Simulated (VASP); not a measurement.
# GeRh (P4/mmm) in VASP: single point with r2SCAN

Aim: the single point of GeRh with r2SCAN.

All numbers are computed with VASP 6.6.1; they aren't measurements. Logs are shortened: lines on timing, memory, paths and dates and some standing lists are left out, and cuts for length are marked.

## Step 1: The cell of the first run

The structure is tetragonal, space group P4/mmm (No. 123). The conventional cell has a = 3.126 Å, b = 3.126 Å, c = 2.897 Å, α = 90.00°, β = 90.00°, γ = 90.00°. Rh (site symmetry 4/mmm) has 8 Ge at 2.64 Å and 6 Rh at 2.90 to 3.13 Å within 3.5 Å. Within 3.5 Å of Ge (site symmetry 4/mmm) lie 8 Rh at 2.64 Å and 6 Ge at 2.90 to 3.13 Å.

## Step 2: Single point, r2SCAN, collinear spin, ferromagnetic start

The input, POSCAR:

```
GeRh
1.0
   -3.1255031163     -3.1255031163      0.0000000000
   -3.1255031163      3.1255031163      0.0000000000
    0.0000000000      0.0000000000     -2.8970107335
Rh Ge
2 2
Direct
    0.0000000000      0.5000000000      0.5000000000
    0.5000000000      0.0000000000      0.5000000000
    1.0000000000      1.0000000000      0.0000000000
    0.5000000000      0.5000000000      0.0000000000
```

The input, INCAR.step1:

```
PREC = Accurate
ENCUT = 520
ISMEAR = -1
SIGMA = 0.1
LREAL = False
LASPH = True
NELM = 150
ISPIN = 2
MAGMOM = 0.5 0.5 0 0
LMAXMIX = 4
NBANDS = 41
GGA = PE
ALGO = Normal
EDIFF = 1E-4
LWAVE = True
LCHARG = False
```

The input, INCAR.step2:

```
PREC = Accurate
ENCUT = 520
EDIFF = 1E-6
ISMEAR = -1
SIGMA = 0.1
LREAL = False
LASPH = True
NELM = 150
ALGO = Normal
ISIF = 2
LWAVE = False
LCHARG = False
ISPIN = 2
MAGMOM = 0.5 0.5 0 0
LORBIT = 11
LMAXMIX = 4
METAGGA = R2SCAN
LMIXTAU = True
NBANDS = 41
ISTART = 1
```

The input, KPOINTS:

```
Automatic mesh
0
Gamma
  4 4 6
```

Potentials or basis: VASP PAW PBE potentials, release 64 (Rh_pv, Ge_d).

Launch:

```bash
cat potpaw_PBE.64/Rh_pv/POTCAR potpaw_PBE.64/Ge_d/POTCAR > POTCAR
cp INCAR.step1 INCAR
mpirun -np 1 vasp_std > vasp.out
cp INCAR.step2 INCAR
mpirun -np 1 vasp_std > vasp.out
```

OUTCAR:

```text
PREC = Accurate
   ENCUT = 520
   EDIFF = 1E-6
   ISMEAR = -1
   LREAL = False
   LASPH = True
   NELM = 150
   ISIF = 2
   ISPIN = 2
   LORBIT = 11
   METAGGA = R2SCAN
   ISTART = 1

 ion  position               nearest neighbor table
   1  0.000  0.500  0.500-   3 2.64   4 2.64   3 2.64   4 2.64   3 2.64   3 2.64   4 2.64   4 2.64
                             2 3.13   2 3.13   2 3.13   2 3.13
   2  0.500  0.000  0.500-   3 2.64   4 2.64   3 2.64   4 2.64   4 2.64   4 2.64   3 2.64   3 2.64
                             1 3.13   1 3.13   1 3.13   1 3.13
   3  0.000  0.000  0.000-   1 2.64   2 2.64   1 2.64   2 2.64   1 2.64   1 2.64   2 2.64   2 2.64

   4  0.500  0.500  0.000-   1 2.64   2 2.64   1 2.64   2 2.64   2 2.64   2 2.64   1 2.64   1 2.64

  LATTYP: Found a simple tetragonal cell.
 ALAT       =     4.4201288963
 C/A-ratio  =     0.6554131794

  Lattice vectors:

 A1 = (  -3.1255031163,  -3.1255031163,   0.0000000000)
 A2 = (  -3.1255031163,   3.1255031163,   0.0000000000)
 A3 = (   0.0000000000,   0.0000000000,  -2.8970107335)

Analysis of symmetry for initial positions (statically):
=====================================================================
 Subroutine PRICEL returns following result:

  LATTYP: Found a simple tetragonal cell.
 ALAT       =     3.1255031163
 C/A-ratio  =     0.9268942073

  Lattice vectors:

 A1 = (   0.0000000000,  -3.1255031163,   0.0000000000)
 A2 = (  -3.1255031163,   0.0000000000,   0.0000000000)
 A3 = (   0.0000000000,   0.0000000000,  -2.8970107335)

   2 primitive cells build up your supercell.

 Routine SETGRP: Setting up the symmetry group for a
 simple tetragonal supercell.

 Subroutine GETGRP returns: Found 16 space group operations
 (whereof 16 operations were pure point group operations)
 out of a pool of 16 trial point group operations.

The static configuration has the point symmetry D_4h.

Analysis of symmetry for dynamics (positions and initial velocities):
=====================================================================
 Subroutine PRICEL returns following result:

  LATTYP: Found a simple tetragonal cell.
 ALAT       =     3.1255031163
 C/A-ratio  =     0.9268942073

  Lattice vectors:

 A1 = (   0.0000000000,  -3.1255031163,   0.0000000000)
 A2 = (  -3.1255031163,   0.0000000000,   0.0000000000)
 A3 = (   0.0000000000,   0.0000000000,  -2.8970107335)

   2 primitive cells build up your supercell.

 Routine SETGRP: Setting up the symmetry group for a
 simple tetragonal supercell.

 Subroutine GETGRP returns: Found 16 space group operations
 (whereof 16 operations were pure point group operations)
 out of a pool of 16 trial point group operations.

The dynamic configuration has the point symmetry D_4h.

Analysis of structural, dynamic, and magnetic symmetry:
=====================================================================
 Subroutine PRICEL returns following result:

  LATTYP: Found a simple tetragonal cell.
 ALAT       =     3.1255031163
 C/A-ratio  =     0.9268942073

  Lattice vectors:

 A1 = (   0.0000000000,  -3.1255031163,   0.0000000000)
 A2 = (  -3.1255031163,   0.0000000000,   0.0000000000)
 A3 = (   0.0000000000,   0.0000000000,  -2.8970107335)

   2 primitive cells build up your supercell.

 Routine SETGRP: Setting up the symmetry group for a
 simple tetragonal supercell.

 Subroutine GETGRP returns: Found 16 space group operations
 (whereof 16 operations were pure point group operations)
 out of a pool of 16 trial point group operations.

The overall configuration has the point symmetry D_4h.

 Subroutine INISYM returns: Found 16 space group operations
 (whereof 16 operations are pure point group operations),
 and found     2 'primitive' translations

----------------------------------------------------------------------------------------

                                     Primitive cell

  volume of cell :      28.3002

  direct lattice vectors                    reciprocal lattice vectors
     0.000000000 -3.125503116  0.000000000     0.000000000 -0.319948489  0.000000000
    -3.125503116  0.000000000  0.000000000    -0.319948489  0.000000000  0.000000000
     0.000000000  0.000000000 -2.897010734     0.000000000  0.000000000 -0.345183395

  length of vectors
     3.125503116  3.125503116  2.897010734     0.319948489  0.319948489  0.345183395

  position of ions in fractional coordinates (direct lattice)
     0.500000000  0.500000000  0.500000000
     0.000000000  0.000000000  0.000000000

  ion indices of the primitive-cell ions
   primitive index   ion index
                 1           1
                 2           3

----------------------------------------------------------------------------------------

 KPOINTS: Automatic mesh

Automatic generation of k-mesh.
 Grid dimensions read from file:
 generate k-points for:    4    4    6

 Generating k-lattice:

  Cartesian coordinates                     Fractional coordinates (reciprocal lattice)
    -0.039993561 -0.039993561  0.000000000     0.250000000  0.000000000  0.000000000
    -0.039993561  0.039993561  0.000000000     0.000000000  0.250000000  0.000000000
     0.000000000  0.000000000 -0.057530566     0.000000000  0.000000000  0.166666667

  Length of vectors
     0.056559437  0.056559437  0.057530566

  Shift w.r.t. Gamma in fractional coordinates (k-lattice)
     0.000000000  0.000000000  0.000000000

 Subroutine IBZKPT returns following result:
 ===========================================

 Found     24 irreducible k-points:

 Following reciprocal coordinates:
            Coordinates               Weight
  0.000000  0.000000  0.000000      1.000000
  0.250000  0.000000  0.000000      4.000000
  0.500000  0.000000  0.000000      2.000000
  0.250000  0.250000  0.000000      4.000000
  0.500000  0.250000  0.000000      4.000000
  0.500000  0.500000  0.000000      1.000000
[... 16 lines left out ...]
  0.500000  0.250000  0.500000      4.000000
  0.500000  0.500000  0.500000      1.000000
   k-points           NKPTS =     24   k-points in BZ     NKDIM =     24   number of bands    NBANDS=     41
   number of dos      NEDOS =    301   number of ions     NIONS =      4
   total plane-waves  NPLWV =  31104
   dimension x,y,z NGX =    36 NGY =   36 NGZ =   24
   dimension x,y,z NGXF=    72 NGYF=   72 NGZF=   48
   ions per type =               2   2
   NGX,Y,Z   is equivalent  to a cutoff of  13.54, 13.54, 13.77 a.u.
   NGXF,Y,Z  is equivalent  to a cutoff of  27.08, 27.08, 27.54 a.u.
 SYSTEM =  unknown system
   PREC   = accura    normal or accurate (medium, high low for compatibility)
   ISTART =      1    job   : 0-new  1-cont  2-samecut
   ICHARG =      0    charge: 1-file 2-atom 10-const
   ISPIN  =      2    spin polarized calculation?
   LNONCOLLINEAR =      F non collinear calculations
   LSORBIT =      F    spin-orbit coupling
   LASPH  =      T    aspherical Exc in radial PAW
   ENCUT  =  520.0 eV  38.22 Ry    6.18 a.u.   8.22  8.22  5.39*2*pi/ulx,y,z
   NELM   =    150;   NELMIN=  2; NELMDL=  0     # of ELM steps
   EDIFF  = 0.1E-05   stopping-criterion for ELM
   LREAL  =      F    real-space projection
   EDIFFG = 0.1E-04   stopping-criterion for IOM
   NSW    =      0    number of steps for IOM
   IBRION =     -1    ionic relax: 0-MD 1-quasi-New 2-CG
   NFREE  =      0    steps in history (QN), initial steepest desc. (CG)
   ISIF   =      2    stress and relaxation
   ISYM   =      2    0-nonsym 1-usesym 2-fastsym
   POTIM  = 0.5000    time-step for ionic-motion
   TEBEG  =    0.0;   TEEND  =   0.0 temperature during run
   PSTRESS=    0.0 pullay stress
   NELECT =      58.0000    total number of electrons
   NUPDOWN=      -1.0000    fix difference up-down
   EMIN   =  10.00;   EMAX   =-10.00  energy-range for DOS
   EFERMI =   0.00;   METHOD = LEGACY
   ISMEAR =    -1;   SIGMA  =   0.10  broadening in eV -4-tet -1-fermi 0-gaus
   EFERMI_NEDOS =   21; number of points for ismear=-14 and -15
   IALGO  =     38    algorithm
   IMIX   =      4    mixing-type and parameters
     AMIX     =   0.40;   BMIX     =  1.00
     AMIX_MAG =   1.60;   BMIX_MAG =  1.00
  volume/ion in A,a.u.               =      14.15        95.49
  Fermi-wavevector in a.u.,A,eV,Ry     =   1.650482  3.118959 37.063514  2.724091
  Thomas-Fermi vector in A             =   2.739424
   LORBIT       =     11    0 simple, 1 ext, 2 COOP (PROOUT), +10 PAW based schemes
   METAGGA = R2SCAN    functional components
   LHFCALC =     F    Hartree Fock is set to
   AEXX    =    0.0000 exact exchange contribution
   IVDW    =     0    specifies the selected vdW correction
   LEPSILON=     F    determine dielectric tensor
   LRPA    =     F    only Hartree local field effects (RPA)
 spin polarized calculation
  energy-cutoff  :      520.00
  volume of cell :       56.60
 maximum number of plane-waves:      1551
 NGX is ok and might be reduce to    36
   NGX = 17   NGY = 17   NGZ = 11

 number of electron      58.0000030 magnetization      -0.0000007

 number of electron      58.0000030 magnetization       0.0000002

 Free energy of the ion-electron system (eV)
  ---------------------------------------------------
  ext. energy  EPLUGINS =         0.00000000
  ---------------------------------------------------
  free energy    TOTEN  =       -77.09539214 eV

  energy without entropy =      -76.99291517  energy(sigma->0) =      -77.04415365

 E-fermi :  10.9417     XC(G=0): -14.6325

 val. band max:       10.9382251692   @ k =   0.2500   0.2500   0.3333
 cond. band min:      10.9596955837   @ k =   0.2500   0.2500   0.5000
 fundamental gap:      0.0214704145
 Fermi energy:        10.9416801895

 spin component 1

 k-point     1 :       0.0000    0.0000    0.0000
  band No.  band energies     occupation
      1     -37.1347      1.00000
      2     -37.1347      1.00000
      3     -37.0895      1.00000
      4     -37.0743      1.00000
      5     -37.0497      1.00000
      6     -37.0497      1.00000
[... 33 lines left out ...]
     40      24.9923      0.00000
     41      25.7741      0.00000

 k-point     2 :       0.2500    0.0000    0.0000
  band No.  band energies     occupation
      1     -37.1235      1.00000
      2     -37.1223      1.00000
      3     -37.0873      1.00000
      4     -37.0767      1.00000
      5     -37.0635      1.00000
      6     -37.0622      1.00000
[... 957 lines left out ...]
     40      22.3885      0.00000
     41      26.6614      0.00000

 k-point    24 :       0.5000    0.5000    0.5000
  band No.  band energies     occupation
      1     -37.2880      1.00000
      2     -37.2880      1.00000
      3     -37.1214      1.00000
      4     -37.1214      1.00000
      5     -37.0213      1.00000
      6     -37.0213      1.00000
[... 33 lines left out ...]
     40      23.6383      0.00000
     41      25.3986      0.00000
 Fermi energy:        10.9416801895

 spin component 2

 k-point     1 :       0.0000    0.0000    0.0000
  band No.  band energies     occupation
      1     -37.1347      1.00000
      2     -37.1347      1.00000
      3     -37.0895      1.00000
      4     -37.0743      1.00000
      5     -37.0497      1.00000
      6     -37.0497      1.00000
[... 33 lines left out ...]
     40      24.9923      0.00000
     41      25.7741      0.00000

 k-point     2 :       0.2500    0.0000    0.0000
  band No.  band energies     occupation
      1     -37.1235      1.00000
      2     -37.1223      1.00000
      3     -37.0873      1.00000
      4     -37.0767      1.00000
      5     -37.0635      1.00000
      6     -37.0622      1.00000
[... 957 lines left out ...]
     40      22.3885      0.00000
     41      26.6614      0.00000

 k-point    24 :       0.5000    0.5000    0.5000
  band No.  band energies     occupation
      1     -37.2880      1.00000
      2     -37.2880      1.00000
      3     -37.1214      1.00000
      4     -37.1214      1.00000
      5     -37.0213      1.00000
      6     -37.0213      1.00000
[... 33 lines left out ...]
     40      23.6383      0.00000
     41      25.3986      0.00000

------------------------ aborting loop because EDIFF is reached ----------------------------------------

  FORCE on cell =-STRESS in cart. coord.  units (eV):
  Direction    XX          YY          ZZ          XY          YZ          ZX
  --------------------------------------------------------------------------------------
  -------------------------------------------------------------------------------------
  Total        0.1261625      0.1261625      0.1173257      0.0000000     -0.0000000      0.0000000
  in kB        3.5712566      3.5712566      3.3211144      0.0000000     -0.0000000      0.0000000
  external PRESSURE =       3.4878758 kB  Pullay stress =       0.0000000 kB

 VOLUME and BASIS-vectors are now :
 -----------------------------------------------------------------------------
  energy-cutoff  :      520.00
  volume of cell :       56.60
      direct lattice vectors                 reciprocal lattice vectors
    -3.125503116 -3.125503116  0.000000000    -0.159974245 -0.159974245  0.000000000
    -3.125503116  3.125503116  0.000000000    -0.159974245  0.159974245  0.000000000
     0.000000000  0.000000000 -2.897010734     0.000000000  0.000000000 -0.345183395

 POSITION                                       TOTAL-FORCE (eV/Angst)
 -----------------------------------------------------------------------------------
     -1.56275      1.56275     -1.44851        -0.000000      0.000000      0.000000
     -1.56275     -1.56275     -1.44851        -0.000000      0.000000     -0.000000
      0.00000      0.00000      0.00000         0.000000     -0.000000     -0.000000
     -3.12550      0.00000      0.00000         0.000000      0.000000     -0.000000
 -----------------------------------------------------------------------------------
    total drift:                               -0.000000      0.000000     -0.000000

  FREE ENERGIE OF THE ION-ELECTRON SYSTEM (eV)
  ---------------------------------------------------
  free  energy   TOTEN  =       -77.0953921409 eV

  energy  without entropy=      -76.9929151668  energy(sigma->0) =      -77.04415365

 total charge

# of ion       s       p       d       tot
------------------------------------------
    1        0.330   6.250   7.344  13.925
    2        0.330   6.250   7.344  13.925
    3        1.100   1.136  10.111  12.347
    4        1.100   1.136  10.111  12.347
--------------------------------------------------
tot          2.861  14.772  34.911  52.544

 magnetization (x)

# of ion       s       p       d       tot
------------------------------------------
    1       -0.000  -0.000   0.000   0.000
    2       -0.000  -0.000   0.000   0.000
    3       -0.000  -0.000   0.000  -0.000
    4       -0.000  -0.000   0.000  -0.000
--------------------------------------------------
tot         -0.000  -0.000   0.000  -0.000
```

It took 4.9 min on 1 thread of Intel Xeon Platinum 8488C (Sapphire Rapids), shared host; peak memory 0.26 GiB.

What came out:

- Free energy: -77.0954 eV
- Pressure: 0.3 GPa
- Band gap on the k mesh: zero (filled and empty bands overlap)
- Net moment: 0.00 μB per cell
- Valence electrons inside the program's atomic spheres: Rh 13.93; Ge 12.35

Levels at points of the mesh, in eV from the Fermi level:
Spin up:
```tsv
k point	band 25	band 26	band 27	band 28	band 29	band 30	band 31	band 32	band 33	band 34
(0.00, 0.00, 0.00)	-2.31	-1.87	-1.54	-1.54	-0.82	1.10	1.72	1.72	3.00	4.06
(0.50, 0.00, 0.00)	-2.34	-2.34	-1.94	-1.94	0.33	0.33	1.37	1.37	6.98	6.98
(0.50, 0.50, 0.00)	-2.99	-2.99	-1.47	-1.47	-0.44	-0.44	7.47	7.47	7.80	7.80
(0.00, 0.00, 0.50)	-3.88	-1.68	-0.69	-0.34	0.55	3.46	3.46	3.62	4.15	5.06
(0.50, 0.00, 0.50)	-2.54	-2.54	-1.54	-1.54	0.50	0.50	0.88	0.88	5.25	5.25
(0.50, 0.50, 0.50)	-3.01	-3.01	-2.69	-2.69	-0.52	-0.52	0.93	0.93	4.13	4.13
```
Spin down:
| k point | band 26 | band 27 | band 28 | band 29 | band 30 | band 31 | band 32 | band 33 |
| --- | --- | --- | --- | --- | --- | --- | --- | --- |
| (0.00, 0.00, 0.00) | -1.87 | -1.54 | -1.54 | -0.82 | 1.10 | 1.72 | 1.72 | 3.00 |
| (0.50, 0.00, 0.00) | -2.34 | -1.94 | -1.94 | 0.33 | 0.33 | 1.37 | 1.37 | 6.98 |
| (0.50, 0.50, 0.00) | -2.99 | -1.47 | -1.47 | -0.44 | -0.44 | 7.47 | 7.47 | 7.80 |
| (0.00, 0.00, 0.50) | -1.68 | -0.69 | -0.34 | 0.55 | 3.46 | 3.46 | 3.62 | 4.15 |
| (0.50, 0.00, 0.50) | -2.54 | -1.54 | -1.54 | 0.50 | 0.50 | 0.88 | 0.88 | 5.25 |
| (0.50, 0.50, 0.50) | -3.01 | -2.69 | -2.69 | -0.52 | -0.52 | 0.93 | 0.93 | 4.13 |

Caveat: the k points lie up to 0.36 Å⁻¹ apart, too coarse for converged energies and pressures of a metal; the PAW data sets were made with another functional, which shifts forces and pressure a little.

The gap in the log of VASP goes by the Fermi energy; the results here count the filled bands.